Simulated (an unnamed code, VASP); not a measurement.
## HfTe2: VASP beside the unnamed code

Aim: how closely do two programs agree when they are given the same cell, functional and k mesh? The cell is taken from a series of runs on this material, whose earlier steps may have relaxed, scaled, displaced or heated it; both programs get it as it stands.

Calculated with the unnamed code; plane waves, with VASP 6.6.1 beside it; LDA.

## 1. The structure

The cell holds 3 atoms: 1 Hf and 2 Te. Its edges and angles: a = 3.954 Å, b = 3.841 Å, c = 31.000 Å, α = 90.0°, β = 90.0°, γ = 121.0°. Vacuum lies along c.

## 2. The unnamed code: zone-centre phonons, LDA

The unnamed code runs on its PAW soft_1 files.

Second derivatives magnify differences that forces hide, and they need a tight electronic threshold.

input.yaml

```yaml
crystal:
  lattice:
    - [3.9539977267, 0.0, 0.0]
    - [-1.9769988634, 3.2925600749, 0.0]
    - [0.0, 0.0, 31.0]
  atoms:
    - { symbol: Hf, position: [0.330033655, 0.6600673101, 0.3225806452] }
    - { symbol: Te, position: [0.6683165058, 0.3366330115, 0.3809302263] }
    - { symbol: Te, position: [0.6683165058, 0.3366330115, 0.2642310641] }
  periodic: [true, true, false]
kpoints:
  mp_grid: { grid: [12, 12, 1] }
hamiltonian:
  xc: lda
  pseudopotentials: { kind: paw, paw: { folder: soft_1 }, xc_functional: pbe }
scf:
  occupations: { method: gaussian, width: 0.02 }
output:
  eigenvalues: true
phonons:
  method: dfpt
```

Command:

```console
dft run input.yaml --threads 4 --pin off --max-ram 16384MiB --backend cpu --events-out ev --progress --plain --runs-dir out
```

Numbers of over 12 decimals in the logs are rounded to 6 here.

The log of the run:

```text
Warning: crystal.symmetry: narrowed to the stabiliser of the run's FFT grids — unitary ops 4 → 2. A phonons.method: dfpt run fills in the rows of the dynamical matrix that it does not solve by its symmetry operations, which is exact only for operations that map its FFT grids onto themselves: filled in by any other, the frequencies could depend on the order in which like atoms are typed, or, by more than the grids' own error, on where the crystal sits among the grids' points. Excluded: 2 operations. The run can therefore solve more perturbations, solve them on more k-points, or both, and cost more. [rest of the remark cut]
Engine: dft, aarch64-unknown-linux-gnu
Pseudopotentials: kind: paw
Pseudopotential: Hf, paw, valence charge 26, recommended cutoff 420 eV (normal), soft_1/Hf.paw
Pseudopotential: Te, paw, valence charge 16, recommended cutoff 420 eV (normal), soft_1/Te.paw
Functional definition: SPW92
  exchange = slater_x
  correlation = pw_c
Crystal: 3 atoms, lattice volume = 403.582 Å³
Basis set: ecut = 420 eV, 7939 PW (Γ), exchange–correlation on 54×54×432 points (8 copies of the dense FFT grid, shifted against one another)
Bands: 35, of which v1, the nominal top of the filled ones, is band 29 counted from 1 (28 counted from 0)
Symmetry: 4 space group operations
k-points: 43 of 144 (irreducible under 2 space group operations, time reversal used)
Non-local potential: Hf, projectors of the file, l = 0: 3, l = 1: 2, l = 2: 2, l = 3: 3
Non-local potential: Te, projectors of the file, l = 0: 2, l = 1: 2, l = 2: 2, l = 3: 1
PAW form: soft (Blöchl's): semilocal exchange-correlation on the pseudo side does not see the compensation charge
PAW frozen core: Hf, regenerated for the run's functional, and the local potential with it (the file was generated under x = pbe(κ = 0.804, μ = 0.219515), c = pbe(β = 0.066725))
PAW frozen core: Te, regenerated for the run's functional, and the local potential with it (the file was generated under x = pbe(κ = 0.804, μ = 0.219515), c = pbe(β = 0.066725))
PAW one-centre angular grid: Hf, 590 points (default); XC on 64 Gauss nodes
PAW one-centre angular grid: Te, 590 points (default); XC on 64 Gauss nodes
Initial density: superposition of atomic densities (neutral atoms: chi_scale 0, normalization atom)
Initial wavefunctions: pseudopotential atomic-orbital guess
Functional: x = slater, c = lda
iter 1 solved again at ethr=2.03e-3 eV; its pass at ethr=3.10e-3 eV (dr2=1.18e0 eV) is discarded
SCF iter   1: F=—  HF=-29134.178583 eV  |F-HF|=—  |Δ(HF+E_count)|=         —  Δρ=1.41e-2  dr2=1.18e0  ethr=2.03e-3  ⟨swp⟩=1.4  Hψ=11818  notcnv=0
preconditioner: auto → Resta (q_TF=auto, 1.975 Å⁻¹)  ε∞=1.8  [insulator: Δε(μ)=0.433 eV  Ē_g=11.088 eV  σ=0.020 eV  W_gap=1.00  n_scr=56 (ndim 8)  ℏωp=10.1 eV  f_vac=0.751  D(μ)=0.00/eV (n_scr^D=0)  ε∞_Penn≈1.8  vacuum switching on, ρ_ref=8.9e-3 e/Å³]
SCF iter   2: F=—  HF=-29133.856044 eV  |F-HF|=—  |Δ(HF+E_count)|=   3.23e-1  Δρ=6.32e-3  dr2=2.11e-1  ethr=2.03e-3  ⟨swp⟩=4.1  Hψ=2760  notcnv=0
SCF iter   3: F=—  HF=-29133.845453 eV  |F-HF|=—  |Δ(HF+E_count)|=   1.06e-2  Δρ=3.89e-3  dr2=2.12e-1  ethr=3.64e-4  ⟨swp⟩=5.4  Hψ=4176  notcnv=0  defer=3
SCF iter   4: F=—  HF=-29133.811683 eV  |F-HF|=—  |Δ(HF+E_count)|=   3.38e-2  Δρ=1.39e-3  dr2=8.42e-3  ethr=3.64e-4  ⟨swp⟩=4.0  Hψ=2454  notcnv=0  defer=25
SCF iter   5: F=—  HF=-29133.811176 eV  |F-HF|=—  |Δ(HF+E_count)|=   5.07e-4  Δρ=4.03e-4  dr2=3.60e-4  ethr=1.45e-5  ⟨swp⟩=3.2  Hψ=3197  notcnv=0  defer=41
SCF iter   6: F=—  HF=-29133.811166 eV  |F-HF|=—  |Δ(HF+E_count)|=   9.84e-6  Δρ=1.50e-4  dr2=4.84e-5  ethr=6.21e-7  ⟨swp⟩=3.3  Hψ=3176  notcnv=0  defer=41
SCF iter   7: F=—  HF=-29133.811157 eV  |F-HF|=—  |Δ(HF+E_count)|=   9.67e-6  Δρ=7.20e-5  dr2=1.61e-5  ethr=8.34e-8  ⟨swp⟩=3.1  Hψ=3207  notcnv=0  defer=41
SCF iter   8: F=—  HF=-29133.811146 eV  |F-HF|=—  |Δ(HF+E_count)|=   1.06e-5  Δρ=2.78e-5  dr2=2.43e-6  ethr=2.78e-8  ⟨swp⟩=3.0  Hψ=3135  notcnv=0  defer=41
SCF iter   9: F=—  HF=-29133.811226 eV  |F-HF|=—  |Δ(HF+E_count)|=   8.03e-5  Δρ=3.28e-6  dr2=5.41e-8  ethr=4.20e-9  ⟨swp⟩=3.0  Hψ=3290  notcnv=0  defer=41
SCF iter  10: F=—  HF=-29133.811226 eV  |F-HF|=—  |Δ(HF+E_count)|=   2.16e-8  Δρ=1.35e-6  dr2=5.52e-9  ethr=9.33e-11  ⟨swp⟩=3.3  Hψ=3412  notcnv=0  defer=41
SCF iter  11: F=—  HF=-29133.811226 eV  |F-HF|=—  |Δ(HF+E_count)|=  9.46e-10  Δρ=1.23e-7  dr2=1.38e-10  ethr=9.52e-12  ⟨swp⟩=3.0  Hψ=3036  notcnv=0  defer=41
SCF iter  12: F=-29133.811226 eV  HF=-29133.811226 eV  |F-HF|=8.73e-11  |Δ(HF+E_count)|=  4.37e-11  Δρ=2.70e-8  dr2=3.64e-12  ethr=1.00e-12  ⟨swp⟩=15.7  Hψ=12907  notcnv=0
SCF 1 converged in 12 iterations: F = -29133.811226 eV  dr2 = 3.64e-12
  greatest PAW one-centre occupation: 0.999 electrons in one spin orbital (limit 2), on the Te atom at site 2 (counted from 0), in its partial waves of l = 2
DFPT response loops at Γ: preconditioner auto → none (the input reference at scf.mixing.eps_inf says where Resta's filter doesn't serve); β = 0.50; Broyden in place of MSR1
SCF converged after 12 iterations
Free energy (F): -29133.811226 eV
Harris-Foulkes:  -29133.811226 eV  (|F-HF|=8.73e-11)
Internal energy: -29133.811226 eV  (E = F + TS)
E sigma→0 (E₀):  -29133.811226 eV
Fermi energy:    -5.543903 eV
--- Per-component energies (eV) ---
  E_band       = -1589.151570
  E_kinetic    = 754.778178
  E_local      = -153218.176798  (includes V_loc(G=0)·N_el)
  E_nonlocal   = 217.862517
  E_hartree    = 75990.749432
  E_xc         = -506.958670
  E_vxc        = -458.414397  (∫ρ·V_xc dr)
  E_paw        = -16494.135542  (= ΣΔE_a)
  E_vpaw       = -866.699900  (= ΣTr[D̂ρ^β])
  E_aug_tail   = 0.000257  (compensation charges beyond the density's cutoff)
  E_ewald      = 64118.255028
  E_core_change = 3.814372  (= ΣΔE_core)
  E_smearing   = -0.000000  (= −TS)
  E_closure    = -0.000000  (closes the sum)
  Σ components = -29133.811226   (vs F -29133.811226, Δ=0.00e0)
--- Band table (eV; the first three rows and the last of 43) ---
  k-point 0: bands = [... 25 lower, -6.5950, -6.4330, -5.9059, -5.6154, -4.2877, -2.3194, -2.3062, -2.2802, ... 2 higher]
  k-point 1: bands = [... 25 lower, -6.8254, -6.5413, -6.0574, -5.7189, -4.3346, -2.4592, -2.4024, -2.2552, ... 2 higher]
  k-point 2: bands = [... 25 lower, -6.9154, -6.7065, -6.4100, -5.9647, -4.5467, -2.5974, -2.5754, -2.5575, ... 2 higher]
  k-point 42: bands = [... 25 lower, -8.3751, -7.7551, -7.5515, -6.2706, -4.7743, -2.9323, -2.5142, -1.8935, ... 2 higher]
--- Phonons (Γ-DFPT): 9 representative perturbations + reference, on 43 of 144 k-points (Σ response iterations 38) ---
  ASR residual: 3.698e-4 → 0.000e0 eV/Å²; symmetrization residual: 9.169e-6 eV/Å²
  The last average, over the group as it would stand without the narrowing to the FFT grids, took up to 5.378e-5 eV/Å² of the zone centre's force constants
  ASR residual per site (eV/Å²): 3.70e-4 2.31e-4 7.08e-5
  Γ frequencies (cm⁻¹): 0.00 0.00 0.00 47.62 58.39 122.95 134.57 158.68 175.03
  non-analytic LO–TO correction: not included (Born effective charges unavailable; polar crystals: no LO–TO splitting at Γ)
```

Wall time 2.5 min (4 threads of Arm Neoverse V2, shared host); peak memory 2 GiB.

(Part 1 of 2 ends here.)

[Lines on the potential files, build, host, timing and source positions are cut from VASP's logs without a mark.]

[Logs are printed without paths, hosts, clocks, repeated set-up lines and the standing remarks that a program may print on its own settings, such as how far it seeks lower states.]

[Hosts, paths, dates, database ids (printed as entryN), source tags and the programs' standing remarks are cut or masked in the printed files.]

[VASP runs that did not converge can be left out without a line of their own.]
